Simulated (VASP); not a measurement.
Here is the system:

```xyz
4
Lattice="1.6577 -5.5697 0.0000 1.6577 5.5697 0.0000 0.0000 0.0000 4.5457" Properties=species:S:1:pos:R:3 pbc="T T T"
P      1.6577     4.5111     4.1535
P      1.6577     1.0586     1.8807
P      1.6577    -1.1086     2.6650
P      1.6577    -4.5111     0.3921
```

Computed with PBE GGA, VASP's PBE PAW potentials (set 64) (plane waves; VASP). Settings: 480 eV cut-off, 6×6×6 Γ-centred mesh, Gaussian smearing of 0.050 eV, potentials P.

Without a dispersion term in the relaxation, distances and binding between the weakly bound layers, chains or molecules are unreliable, and so is what depends on them.

Question: Give the force on each atom (eV/Å).

Answer: 
| atom | Fx | Fy | Fz |
|---|---|---|---|
| P1 | 0.000 | -0.102 | 0.023 |
| P2 | 0.000 | -0.373 | -0.001 |
| P3 | 0.000 | 0.409 | 0.005 |
| P4 | 0.000 | 0.066 | -0.027 |

Question: Give the stress tensor in GPa (positive for a compressed cell).

Answer: 
```
-0.30   0.00   0.00
 0.00  -1.11  -0.08
 0.00  -0.08  -0.44
```
The pressure is its mean diagonal, -0.62 GPa.

The compound is P in the black structure. This cell was strained or had an atom moved on purpose.
